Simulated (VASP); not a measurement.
# TiCl2 (Fm-3m) in VASP: further runs

Runs on TiCl2. Level: r2SCAN. Tasks: single point, relaxation of cell and atoms.

Program: VASP 6.6.1. These are calculated values, not measurements. Logs are shortened: lines on timing, memory, paths and dates and some standing lists are left out, and cuts for length are marked.

### 1 The cell of the first run

It takes space group Fm-3m (No. 225, cubic). The conventional cell has a = 5.962 Å, b = 5.962 Å, c = 5.962 Å, α = 90.00°, β = 90.00°, γ = 90.00°. Ti (site symmetry m-3m) has 8 Cl at 2.58 Å within 3.4 Å. Within 3.4 Å of Cl (site symmetry -43m) lie 4 Ti at 2.58 Å and 6 Cl at 2.98 Å.

### 2 Single point, r2SCAN, collinear spin

Contents of POSCAR:

```
TiCl2
1.0
    0.0000000000      2.9808757599      2.9808757599
    2.9808757599      0.0000000000      2.9808757599
    2.9808757599      2.9808757599      0.0000000000
Ti Cl
1 2
Direct
    0.0000000000      0.0000000000      0.0000000000
    0.2500000000      0.2500000000      0.2500000000
    0.7500000000      0.7500000000      0.7500000000
```

Contents of INCAR.step1:

```
PREC     = Accurate       # precision mode
ENCUT    = 520            # plane-wave cutoff, eV
ISMEAR   = 0              # smearing method
SIGMA    = 0.02           # smearing width, eV
LREAL    = False          # projectors in reciprocal space
LASPH    = True           # aspherical terms in the spheres
NELM     = 150            # most SCF steps
ISPIN    = 2              # spin polarisation
MAGMOM   = 1 0 0          # initial moments
LMAXMIX  = 4              # l up to which the mixer works
NBANDS   = 24             # bands
GGA      = PE             # functional
ALGO     = Normal         # electronic algorithm
EDIFF    = 1E-4           # SCF threshold, eV
LWAVE    = True           # write WAVECAR
LCHARG   = False          # write CHGCAR
```

Contents of INCAR.step2:

```
PREC     = Accurate       # precision mode
ENCUT    = 520            # plane-wave cutoff, eV
EDIFF    = 1E-6           # SCF threshold, eV
ISMEAR   = 0              # smearing method
SIGMA    = 0.02           # smearing width, eV
LREAL    = False          # projectors in reciprocal space
LASPH    = True           # aspherical terms in the spheres
NELM     = 150            # most SCF steps
ALGO     = Normal         # electronic algorithm
ISIF     = 2              # what is computed and relaxed
LWAVE    = False          # write WAVECAR
LCHARG   = False          # write CHGCAR
ISPIN    = 2              # spin polarisation
MAGMOM   = 1 0 0          # initial moments
LORBIT   = 11             # projections on sites
LMAXMIX  = 4              # l up to which the mixer works
METAGGA  = R2SCAN         # meta-GGA
LMIXTAU  = True         
NBANDS   = 24             # bands
ISTART   = 1
```

Contents of KPOINTS:

```
Automatic mesh
0
Gamma
  8 8 8
```

Potentials or basis: VASP PAW PBE potentials, release 64 (Ti_sv, Cl).

The run is started by

```console
> cat potpaw_PBE.64/Ti_sv/POTCAR potpaw_PBE.64/Cl/POTCAR > POTCAR
> cp INCAR.step1 INCAR
> mpirun -np 1 vasp_std > vasp.out
> cp INCAR.step2 INCAR
> mpirun -np 1 vasp_std > vasp.out
```

OUTCAR:

```text
PREC = Accurate
   ENCUT = 520
   EDIFF = 1E-6
   ISMEAR = 0
   LREAL = False
   LASPH = True
   NELM = 150
   ISIF = 2
   ISPIN = 2
   LORBIT = 11
   METAGGA = R2SCAN
   ISTART = 1

 ion  position               nearest neighbor table
   1  0.000  0.000  0.000-   3 2.58   3 2.58   3 2.58   2 2.58   3 2.58   2 2.58   2 2.58   2 2.58

   2  0.250  0.250  0.250-   1 2.58   1 2.58   1 2.58   1 2.58
   3  0.750  0.750  0.750-   1 2.58   1 2.58   1 2.58   1 2.58

  LATTYP: Found a face centered cubic cell.
 ALAT       =     5.9617515198

  Lattice vectors:

 A1 = (   0.0000000000,   2.9808757599,   2.9808757599)
 A2 = (   2.9808757599,   0.0000000000,   2.9808757599)
 A3 = (   2.9808757599,   2.9808757599,   0.0000000000)

Analysis of symmetry for initial positions (statically):
=====================================================================
 Subroutine PRICEL returns:
 Original cell was already a primitive cell.

 Routine SETGRP: Setting up the symmetry group for a
 face centered cubic supercell.

 Subroutine GETGRP returns: Found 48 space group operations
 (whereof 48 operations were pure point group operations)
 out of a pool of 48 trial point group operations.

The static configuration has the point symmetry O_h .

Analysis of symmetry for dynamics (positions and initial velocities):
=====================================================================
 Subroutine PRICEL returns:
 Original cell was already a primitive cell.

 Routine SETGRP: Setting up the symmetry group for a
 face centered cubic supercell.

 Subroutine GETGRP returns: Found 48 space group operations
 (whereof 48 operations were pure point group operations)
 out of a pool of 48 trial point group operations.

The dynamic configuration has the point symmetry O_h .

Analysis of structural, dynamic, and magnetic symmetry:
=====================================================================
 Subroutine PRICEL returns:
 Original cell was already a primitive cell.

 Routine SETGRP: Setting up the symmetry group for a
 face centered cubic supercell.

 Subroutine GETGRP returns: Found 48 space group operations
 (whereof 48 operations were pure point group operations)
 out of a pool of 48 trial point group operations.

The overall configuration has the point symmetry O_h .

 Subroutine INISYM returns: Found 48 space group operations
 (whereof 48 operations are pure point group operations),
 and found     1 'primitive' translations

----------------------------------------------------------------------------------------

                                     Primitive cell

  volume of cell :      52.9739

  direct lattice vectors                    reciprocal lattice vectors
     0.000000000  2.980875760  2.980875760    -0.167735941  0.167735941  0.167735941
     2.980875760  0.000000000  2.980875760     0.167735941 -0.167735941  0.167735941
     2.980875760  2.980875760  0.000000000     0.167735941  0.167735941 -0.167735941

  length of vectors
     4.215594927  4.215594927  4.215594927     0.290527172  0.290527172  0.290527172

  position of ions in fractional coordinates (direct lattice)
     0.000000000  0.000000000  0.000000000
     0.250000000  0.250000000  0.250000000
     0.750000000  0.750000000  0.750000000

  ion indices of the primitive-cell ions
   primitive index   ion index
                 1           1
                 2           2
                 3           3

----------------------------------------------------------------------------------------

 KPOINTS: Automatic mesh

Automatic generation of k-mesh.
 Grid dimensions read from file:
 generate k-points for:    8    8    8

 Generating k-lattice:

  Cartesian coordinates                     Fractional coordinates (reciprocal lattice)
    -0.020966993  0.020966993  0.020966993     0.125000000  0.000000000  0.000000000
     0.020966993 -0.020966993  0.020966993     0.000000000  0.125000000  0.000000000
     0.020966993  0.020966993 -0.020966993     0.000000000  0.000000000  0.125000000

  Length of vectors
     0.036315896  0.036315896  0.036315896

  Shift w.r.t. Gamma in fractional coordinates (k-lattice)
     0.000000000  0.000000000  0.000000000

 Subroutine IBZKPT returns following result:
 ===========================================

 Found     29 irreducible k-points:

 Following reciprocal coordinates:
            Coordinates               Weight
  0.000000  0.000000  0.000000      1.000000
  0.125000  0.000000  0.000000      8.000000
  0.250000  0.000000  0.000000      8.000000
  0.375000  0.000000  0.000000      8.000000
  0.500000  0.000000  0.000000      4.000000
  0.125000  0.125000  0.000000      6.000000
[... 16 lines left out ...]
  0.500000  0.250000  0.125000     48.000000
 -0.375000  0.250000  0.125000     24.000000
 [... further k-points ...]
   k-points           NKPTS =     29   k-points in BZ     NKDIM =     29   number of bands    NBANDS=     24
   number of dos      NEDOS =    301   number of ions     NIONS =      3
   total plane-waves  NPLWV =  32768
   dimension x,y,z NGX =    32 NGY =   32 NGZ =   32
   dimension x,y,z NGXF=    64 NGYF=   64 NGZF=   64
   ions per type =               1   2
   NGX,Y,Z   is equivalent  to a cutoff of  12.62, 12.62, 12.62 a.u.
   NGXF,Y,Z  is equivalent  to a cutoff of  25.24, 25.24, 25.24 a.u.
 SYSTEM =  unknown system
   PREC   = accura    normal or accurate (medium, high low for compatibility)
   ISTART =      1    job   : 0-new  1-cont  2-samecut
   ICHARG =      0    charge: 1-file 2-atom 10-const
   ISPIN  =      2    spin polarized calculation?
   LNONCOLLINEAR =      F non collinear calculations
   LSORBIT =      F    spin-orbit coupling
   LASPH  =      T    aspherical Exc in radial PAW
   ENCUT  =  520.0 eV  38.22 Ry    6.18 a.u.   7.84  7.84  7.84*2*pi/ulx,y,z
   NELM   =    150;   NELMIN=  2; NELMDL=  0     # of ELM steps
   EDIFF  = 0.1E-05   stopping-criterion for ELM
   LREAL  =      F    real-space projection
[... 7 lines left out ...]
   TEBEG  =    0.0;   TEEND  =   0.0 temperature during run
   PSTRESS=    0.0 pullay stress
   NELECT =      26.0000    total number of electrons
   NUPDOWN=      -1.0000    fix difference up-down
   EMIN   =  10.00;   EMAX   =-10.00  energy-range for DOS
   EFERMI =   0.00;   METHOD = LEGACY
   ISMEAR =     0;   SIGMA  =   0.02  broadening in eV -4-tet -1-fermi 0-gaus
   EFERMI_NEDOS =   21; number of points for ismear=-14 and -15
   IALGO  =     38    algorithm
   IMIX   =      4    mixing-type and parameters
     AMIX     =   0.40;   BMIX     =  1.00
     AMIX_MAG =   1.60;   BMIX_MAG =  1.00
  volume/ion in A,a.u.               =      17.66       119.16
  Fermi-wavevector in a.u.,A,eV,Ry     =   1.291354  2.440306 22.689019  1.667596
  Thomas-Fermi vector in A             =   2.423129
   LORBIT       =     11    0 simple, 1 ext, 2 COOP (PROOUT), +10 PAW based schemes
   METAGGA = R2SCAN    functional components
   LHFCALC =     F    Hartree Fock is set to
   AEXX    =    0.0000 exact exchange contribution
   IVDW    =     0    specifies the selected vdW correction
   LEPSILON=     F    determine dielectric tensor
   LRPA    =     F    only Hartree local field effects (RPA)
 spin polarized calculation
 Gauss-broadening in eV      SIGMA  =   0.02
  energy-cutoff  :      520.00
  volume of cell :       52.97
 maximum number of plane-waves:      1458
   NGX = 15   NGY = 15   NGZ = 15

 number of electron      26.0000003 magnetization       2.0000000

 Free energy of the ion-electron system (eV)
  ---------------------------------------------------
  ext. energy  EPLUGINS =         0.00000000
  ---------------------------------------------------
  free energy    TOTEN  =       -29.58516643 eV

  energy without entropy =      -29.58516643  energy(sigma->0) =      -29.58516643

 E-fermi :   7.4537     XC(G=0): -10.9872

 val. band max:        7.2435831403   @ k =  -0.2500   0.2500   0.0000
 cond. band min:       8.8383057136   @ k =   0.5000   0.5000   0.0000
 fundamental gap:      1.5947225733
 Fermi energy:         7.4536760340

 spin component 1

 k-point     1 :       0.0000    0.0000    0.0000
  band No.  band energies     occupation
      1     -52.2632      1.00000
      2     -27.6111      1.00000
      3     -27.6111      1.00000
      4     -27.6109      1.00000
      5     -11.8484      1.00000
      6      -9.0564      1.00000
[... 16 lines left out ...]
     23      16.0286      0.00000
     24      18.9979      0.00000
[... 598 lines left out ...]
      2     -27.6351      1.00000
      3     -27.6223      1.00000
      4     -27.6165      1.00000
      5     -10.4955      1.00000
      6     -10.3988      1.00000
[... 16 lines left out ...]
     23      18.5196      0.00000
     24      18.5514      0.00000

 [... further k-points ...]

 spin component 2

 k-point     1 :       0.0000    0.0000    0.0000
  band No.  band energies     occupation
      1     -50.4569      1.00000
      2     -25.7455      1.00000
      3     -25.7455      1.00000
      4     -25.7451      1.00000
      5     -11.8116      1.00000
      6      -9.0721      1.00000
[... 16 lines left out ...]
     23      17.0394      0.00000
     24      19.9777      0.00000
[... 598 lines left out ...]
      2     -25.7751      1.00000
      3     -25.7591      1.00000
      4     -25.7518      1.00000
      5     -10.4882      1.00000
      6     -10.3946      1.00000
[... 16 lines left out ...]
     23      18.8246      0.00000
     24      18.9927      0.00000

 [... further k-points ...]

------------------------ aborting loop because EDIFF is reached ----------------------------------------

  FORCE on cell =-STRESS in cart. coord.  units (eV):
  Direction    XX          YY          ZZ          XY          YZ          ZX
  --------------------------------------------------------------------------------------
  -------------------------------------------------------------------------------------
  Total        4.1032802      4.1032802      4.1032802     -0.0000000     -0.0000000      0.0000000
  in kB      124.1023870    124.1023870    124.1023870     -0.0000000     -0.0000000      0.0000000
  external PRESSURE =     124.1023870 kB  Pullay stress =       0.0000000 kB

 VOLUME and BASIS-vectors are now :
 -----------------------------------------------------------------------------
  energy-cutoff  :      520.00
  volume of cell :       52.97
      direct lattice vectors                 reciprocal lattice vectors
     0.000000000  2.980875760  2.980875760    -0.167735941  0.167735941  0.167735941
     2.980875760  0.000000000  2.980875760     0.167735941 -0.167735941  0.167735941
     2.980875760  2.980875760  0.000000000     0.167735941  0.167735941 -0.167735941

 POSITION                                       TOTAL-FORCE (eV/Angst)
 -----------------------------------------------------------------------------------
      0.00000      0.00000      0.00000         0.000000     -0.000000     -0.000000
      1.49044      1.49044      1.49044        -0.000000     -0.000000      0.000000
      4.47131      4.47131      4.47131         0.000000      0.000000     -0.000000
 -----------------------------------------------------------------------------------
    total drift:                                0.000000     -0.000000      0.000000

  FREE ENERGIE OF THE ION-ELECTRON SYSTEM (eV)
  ---------------------------------------------------
  free  energy   TOTEN  =       -29.5851664312 eV

  energy  without entropy=      -29.5851664312  energy(sigma->0) =      -29.58516643

 total charge

# of ion       s       p       d       tot
------------------------------------------
    1        2.102   6.057   2.016  10.174
    2        1.612   3.640   0.000   5.252
    3        1.612   3.640   0.000   5.252
--------------------------------------------------
tot          5.326  13.338   2.016  20.679

 magnetization (x)

# of ion       s       p       d       tot
------------------------------------------
    1        0.024   0.016   1.600   1.640
    2       -0.001  -0.025   0.000  -0.026
    3       -0.001  -0.025   0.000  -0.026
--------------------------------------------------
tot          0.021  -0.034   1.600   1.588
```

It took 2.9 min on 1 thread of Intel Xeon Platinum 8259CL at 2.50GHz (Skylake/Cascade Lake), shared host; peak memory 0.24 GiB.

What came out:

- Free energy: -29.5852 eV
- Pressure: 12.4 GPa
- Band gap on the k mesh: 1.59 eV (least direct gap 1.62 eV)
- Net moment: 2.00 μB per cell
- Site moments: Ti +1.64; Cl -0.03 μB
- Valence electrons inside the program's atomic spheres: Ti 10.17; Cl 5.25

Levels at points of the mesh, in eV from the valence-band top:
Spin up:
| k point | band 11 | band 12 | band 13 | band 14 | band 15 | band 16 | band 17 | band 18 |
| --- | --- | --- | --- | --- | --- | --- | --- | --- |
| (0.00, 0.00, 0.00) | -3.59 | -3.59 | -0.68 | -0.68 | 3.41 | 3.41 | 3.41 | 3.85 |
| (0.50, 0.00, 0.00) | -5.35 | -5.35 | -0.17 | -0.17 | 1.93 | 2.91 | 2.91 | 6.04 |
| (0.50, 0.50, 0.00) | -3.70 | -2.55 | -0.64 | -0.03 | 1.98 | 2.44 | 2.44 | 4.64 |
Spin down:
```
           k point  band 10  band 11  band 12  band 13  band 14  band 15
(0.00, 0.00, 0.00)    -3.56    -3.56    -3.56     2.12     2.12     4.27
(0.50, 0.00, 0.00)    -5.54    -5.28    -5.28     2.44     2.44     2.85
(0.50, 0.50, 0.00)    -3.58    -3.58    -2.56     1.59     2.88     3.23
```

Caveat: the cell stands under pressure; the PAW data sets were made with another functional, which shifts forces and pressure a little. A k mesh can miss the band edges.

### 3 Single point, r2SCAN, collinear spin

This run uses another cell than the first one, of 18.89 Å³/atom.

Contents of POSCAR:

```
TiCl2
1.0
    0.0000000000      3.0486460177      3.0486460177
    3.0486460177      0.0000000000      3.0486460177
    3.0486460177      3.0486460177      0.0000000000
Ti Cl
1 2
Direct
    0.0000000000      0.0000000000      0.0000000000
    0.2500000000      0.2500000000      0.2500000000
    0.7500000000      0.7500000000      0.7500000000
```

Contents of INCAR.step1:

```
PREC = Accurate ; ENCUT = 520
ISMEAR = 0 ; SIGMA = 0.02
LREAL = False ; LASPH = True
NELM = 150 ; ISPIN = 2
MAGMOM = 1 0 0 ; LMAXMIX = 4
NBANDS = 24 ; GGA = PE
ALGO = Normal ; EDIFF = 1E-4
LWAVE = True ; LCHARG = False
```

Contents of INCAR.step2:

```
PREC = Accurate ; ENCUT = 520
EDIFF = 1E-6 ; ISMEAR = 0
SIGMA = 0.02 ; LREAL = False
LASPH = True ; NELM = 150
ALGO = Normal ; ISIF = 2
LWAVE = False ; LCHARG = False
ISPIN = 2 ; MAGMOM = 1 0 0
LORBIT = 11 ; LMAXMIX = 4
METAGGA = R2SCAN ; LMIXTAU = True
NBANDS = 24 ; ISTART = 1
```

KPOINTS is that of step 2.

Potentials or basis: VASP PAW PBE potentials, release 64 (Ti_sv, Cl).

The run is started by

```console
> cat potpaw_PBE.64/Ti_sv/POTCAR potpaw_PBE.64/Cl/POTCAR > POTCAR
> cp INCAR.step1 INCAR
> mpirun -np 1 vasp_std > vasp.out
> cp INCAR.step2 INCAR
> mpirun -np 1 vasp_std > vasp.out
```

Run time: 2.9 min. Hardware: 1 thread of Intel Xeon Platinum 8259CL at 2.50GHz (Skylake/Cascade Lake), shared host; peak memory 0.25 GiB.

The run converged. Its results:

- Free energy: -29.7935 eV
- Pressure: 5.9 GPa
- Band gap on the k mesh: 1.83 eV (least direct gap 1.86 eV)
- Net moment: 2.00 μB per cell
- Site moments: Ti +1.66; Cl -0.03 μB
- Valence electrons inside the program's atomic spheres: Ti 10.11; Cl 5.23

Levels at points of the mesh, in eV from the valence-band top:
Spin up:
```
           k point  band 12  band 13  band 14  band 15  band 16  band 17
(0.00, 0.00, 0.00)    -3.46    -0.57    -0.57     3.23     3.23     3.23
(0.50, 0.00, 0.00)    -5.06    -0.13    -0.13     1.89     2.77     2.77
(0.50, 0.50, 0.00)    -2.53    -0.52    -0.03     1.91     2.36     2.36
```
Spin down:
| k point | band 9 | band 10 | band 11 | band 12 | band 13 | band 14 | band 15 | band 16 |
| --- | --- | --- | --- | --- | --- | --- | --- | --- |
| (0.00, 0.00, 0.00) | -6.46 | -3.45 | -3.45 | -3.45 | 2.34 | 2.34 | 4.10 | 4.10 |
| (0.50, 0.00, 0.00) | -5.44 | -5.26 | -5.01 | -5.01 | 2.57 | 2.57 | 2.82 | 4.14 |
| (0.50, 0.50, 0.00) | -6.61 | -3.43 | -3.43 | -2.54 | 1.83 | 2.82 | 3.18 | 3.18 |

Caveat: the cell stands under pressure; the PAW data sets were made with another functional, which shifts forces and pressure a little. A k mesh can miss the band edges.

[end of part 1 of 2]
